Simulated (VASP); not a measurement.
Input of a VASP 6.6.1 run:

The input INCAR:

```
SYSTEM = Ga20As20H3N
PREC = Accurate ; ENCUT = 400
EDIFF = 1E-7 ; ISMEAR = 0
SIGMA = 0.03 ; LREAL = Auto
LASPH = .TRUE. ; NELM = 60
ALGO = Fast ; ISIF = 2
LWAVE = .FALSE. ; LCHARG = .FALSE.
GGA = MK ; LUSE_VDW = .TRUE.
AGGAC = 0.0 ; PARAM1 = 0.1234
PARAM2 = 0.711357 ; ZAB_VDW = -1.8867
NBANDS = 212 ; ISYM = 0
```

The input KPOINTS:

```
regular mesh
0
G
  3 2 1
  0 0 0
```

Contents of POSCAR:

```
Ga20As20H3N
1.0
    7.9945492681      0.0000000000      0.0000000000
    0.0000000000     11.3060000000      0.0000000000
    0.0000000000      0.0000000000     23.4945492681
Ga As N H
20 20 1 3
Direct
    0.0000000000      0.0000000000      0.1064000000
    0.7496000000      0.2236000000      0.1988000000
    0.2508000000      0.2225000000      0.1992000000
    0.5000000000      0.0000000000      0.1064000000
    0.5004000000      0.9716000000      0.2745000000
    0.2554000000      0.2204000000      0.3718000000
    0.7437000000      0.2175000000      0.3701000000
    0.0001000000      0.9717000000      0.2747000000
    0.9995000000      0.0062000000      0.4304000000
    0.5012000000      0.0071000000      0.4312000000
    0.0000000000      0.5000000000      0.1064000000
    0.7502000000      0.7228000000      0.1993000000
    0.2496000000      0.7229000000      0.1986000000
    0.5000000000      0.5000000000      0.1064000000
    0.5009000000      0.4693000000      0.2761000000
    0.2510000000      0.7244000000      0.3660000000
    0.7495000000      0.7132000000      0.3723000000
    0.9991000000      0.4708000000      0.2750000000
    0.9791000000      0.4996000000      0.4317000000
    0.5261000000      0.4677000000      0.4545000000
    0.0006000000      0.3489000000      0.1872000000
    0.4997000000      0.3497000000      0.1873000000
    0.7500000000      0.1250000000      0.1064000000
    0.2500000000      0.1250000000      0.1064000000
    0.5011000000      0.3505000000      0.3643000000
    0.9977000000      0.3418000000      0.3617000000
    0.2503000000      0.0977000000      0.2837000000
    0.7499000000      0.0969000000      0.2824000000
    0.7511000000      0.1111000000      0.4631000000
    0.2497000000      0.1093000000      0.4633000000
    0.9999000000      0.8492000000      0.1870000000
    0.4999000000      0.8488000000      0.1870000000
    0.7500000000      0.6250000000      0.1064000000
    0.2500000000      0.6250000000      0.1064000000
    0.5044000000      0.8454000000      0.3621000000
    0.9965000000      0.8443000000      0.3617000000
    0.2506000000      0.5956000000      0.2818000000
    0.7495000000      0.5963000000      0.2832000000
    0.7503000000      0.6151000000      0.4667000000
    0.2562000000      0.5855000000      0.4471000000
    0.4974000000      0.3748000000      0.5201000000
    0.4123000000      0.3079000000      0.5148000000
    0.6063000000      0.3359000000      0.5332000000
    0.2303000000      0.6662000000      0.4983000000
```

Potentials or basis: VASP PAW PBE potentials, release 64 (Ga_d, As, N, H).

Run with:

```bash
$ cat potpaw_PBE.64/Ga_d/POTCAR potpaw_PBE.64/As/POTCAR potpaw_PBE.64/N/POTCAR potpaw_PBE.64/H/POTCAR > POTCAR
$ mpirun -np 8 vasp_std > vasp.out
```

(1) What does it give for the largest force?

(2) Estimate the band gap on the k mesh.

Answers

(1) 1.435 eV/Å.

(2) 0.22 eV, direct.

Caveat: the PAW data sets were made with another functional, which shifts forces and pressure a little.

Run time: the rev-vdW-DF2 single point behind this (44 atoms in its input) took 16 min on 8 MPI ranks of Intel Xeon Platinum 8488C (Sapphire Rapids). The host was shared with other jobs.
